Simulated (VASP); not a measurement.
VASP ran on this input.

KPOINTS:
```
Automatic mesh
0
Gamma
6 6 6
0 0 0
```

**INCAR**
```
SYSTEM = Ge
PREC = Accurate
ENCUT = 400
EDIFF = 1E-6
NELM = 100
ALGO = Normal
LREAL = .FALSE.
LASPH = .TRUE.
ISMEAR = 0
SIGMA = 0.05
GGA = PE
LMAXMIX = 4
LWAVE = .FALSE.
LCHARG = .FALSE.
ISIF = 3
IBRION = 3
NSW = 40
EDIFFG = -0.01
POTIM = 2.0
```

POSCAR:
```
Ge
1
    0.0000000000     2.8855800000     2.8855800000
    2.8855800000     0.0000000000     2.8855800000
    2.8855800000     2.8855800000     0.0000000000
Ge
2
Direct
 -0.0121292773   0.0121292773   0.0294568163
  0.2500000000   0.2500000000   0.2500000000
```

POTCAR, in this order: Ge_d (PBE.64 set). Program: vasp_std.

What VASP printed:

standard output:
```
...
DAV:   8    -0.427106901157E+00   -0.47321E-04   -0.84861E-04  5016   0.532E-01    0.160E-02
DAV:   9    -0.427115129958E+00   -0.82288E-05   -0.10438E-04  6166   0.162E-01    0.132E-02
DAV:  10    -0.427117643017E+00   -0.25131E-05   -0.11890E-05  4472   0.552E-02    0.195E-03
DAV:  11    -0.427117755725E+00   -0.11271E-06   -0.97013E-07  3360   0.125E-02
   2 F= -.42711776E+00 E0= -.42711330E+00  d E =0.848558E+01
quench:  g(F)=  0.254E+03 g(S)=  0.336E+03 dE (1.order)=-0.116E+04
 bond charge predicted
       N       E                     dE             d eps       ncg     rms          rms(c)
DAV:   1    -0.290685079825E+04   -0.29064E+04   -0.14223E+04  6328   0.475E+02    0.182E+02
DAV:   2     0.613208192075E+03    0.35201E+04   -0.47648E+03  7328   0.158E+02    0.830E+01
DAV:   3     0.188015552666E+04    0.12669E+04   -0.47980E+03  6998   0.387E+02    0.180E+01
DAV:   4     0.186233977922E+04   -0.17816E+02   -0.82827E+02  6060   0.131E+02    0.353E+01
DAV:   5     0.186268137423E+04    0.34160E+00   -0.12865E+02  5392   0.361E+01    0.517E+01
DAV:   6     0.187249614943E+04    0.98148E+01   -0.45285E+00  4820   0.856E+00    0.665E+01
DAV:   7     0.181358953120E+04   -0.58907E+02   -0.37317E+01  4584   0.389E+01    0.239E+02
DAV:   8     0.176989294969E+04   -0.43697E+02   -0.74434E+02  6036   0.118E+02    0.319E+02
DAV:   9     0.181174022887E+04    0.41847E+02   -0.39984E+01  4606   0.303E+01    0.282E+02
DAV:  10     0.189932860740E+04    0.87588E+02   -0.83490E+01  5236   0.400E+01    0.166E+02
DAV:  11     0.191206721308E+04    0.12739E+02   -0.24614E+01  5274   0.204E+01    0.993E+01
DAV:  12     0.191749485140E+04    0.54276E+01   -0.81680E+00  5356   0.128E+01    0.441E+01
DAV:  13     0.191956248922E+04    0.20676E+01   -0.59262E+00  5306   0.118E+01    0.126E+00
DAV:  14     0.191958364294E+04    0.21154E-01   -0.35723E-01  4848   0.280E+00    0.221E+00
DAV:  15     0.191928647033E+04   -0.29717E+00   -0.72106E-01  5146   0.477E+00    0.191E+01
DAV:  16     0.191937323626E+04    0.86766E-01   -0.11330E-01  5056   0.183E+00    0.115E+01
DAV:  17     0.191939952875E+04    0.26292E-01   -0.25098E-01  4958   0.285E+00    0.417E-01
DAV:  18     0.191939115648E+04   -0.83723E-02   -0.10778E-02  5354   0.603E-01    0.969E-01
DAV:  19     0.191939056136E+04   -0.59513E-03   -0.11871E-03  4760   0.204E-01    0.196E-01
DAV:  20     0.191938884201E+04   -0.17194E-02   -0.16420E-03  5010   0.251E-01    0.136E+00
DAV:  21     0.191938999814E+04    0.11561E-02   -0.22187E-03  4796   0.255E-01    0.601E-01
DAV:  22     0.191938987789E+04   -0.12025E-03   -0.94297E-04  5286   0.160E-01    0.558E-02
DAV:  23     0.191938983593E+04   -0.41953E-04   -0.31568E-05  4518   0.342E-02    0.449E-02
DAV:  24     0.191938982451E+04   -0.11426E-04   -0.14750E-05  4826   0.203E-02    0.704E-02
DAV:  25     0.191938982349E+04   -0.10210E-05   -0.51189E-06  4188   0.122E-02    0.369E-02
DAV:  26     0.191938982369E+04    0.20516E-06   -0.46730E-06  4848   0.124E-02
   3 F= 0.19193898E+04 E0= 0.19193898E+04  d E =0.191982E+04
quench:  g(F)=  0.259E+01 g(S)=  0.128E+07 dE (1.order)=-0.254E+07
 bond charge predicted

 -----------------------------------------------------------------------------
|                                                                             |
|     EEEEEEE  RRRRRR   RRRRRR   OOOOOOO  RRRRRR      ###     ###     ###     |
|     E        R     R  R     R  O     O  R     R     ###     ###     ###     |
|     E        R     R  R     R  O     O  R     R     ###     ###     ###     |
|     EEEEE    RRRRRR   RRRRRR   O     O  RRRRRR       #       #       #      |
|     E        R   R    R   R    O     O  R   R                               |
|     E        R    R   R    R   O     O  R    R      ###     ###     ###     |
|     EEEEEEE  R     R  R     R  OOOOOOO  R     R     ###     ###     ###     |
|                                                                             |
|     Orbital orthonormalization failed in the inversion of matrix            |
|     LAPACK: Routine ZPOTRF failed! kpoint: 1 spin: 1                        |
|                                                                             |
|     Possible solutions for this issue are:                                  |
|     - Please check whether the atoms are too close to each other.           |
|     - Decreasing POTIM might help during relaxations or MDs.                |
|     - Deleting CHGCAR or WAVECAR if incompatible with the structure.        |
|     - Try calculating without symmetrizing (ISYM = 0 or ISYM = -1).         |
|                                                                             |
|       ---->  I REFUSE TO CONTINUE WITH THIS SICK JOB ... BYE!!! <----       |
|                                                                             |
 -----------------------------------------------------------------------------
```

Q: From input and log, find the fault in this run and mend it.

A: The cause: POTIM is too large for the ionic optimiser. VASP stops with an error: Orbital orthonormalization failed in the inversion of matrix LAPACK: Routine ZPOTRF failed! kpoint: 1 spin: 1 Possible solutions for this issue are: - Please check whether the atoms are too close to each other. - Decreasing POTIM might help during relaxations or MDs. - Deleting CHGCAR or WAVECAR if incompatible with the structure. - Try calculating without symmetrizing (ISYM = 0 or ISYM = -1). ----> I REFUSE TO CONTINUE WITH THIS SICK JOB ... BYE!!! <---- To mend it, set IBRION = 2, remove POTIM.

The mended run (PBE GGA, plane waves, VASP's PBE PAW potentials (set 64)) converges, and its OSZICAR ends with
```
  17 F= -.89938530E+01 E0= -.89935739E+01  d E =-.217602E-04
```

The compound is Ge in the diamond structure. In the starting cell atoms are displaced from their ideal sites.
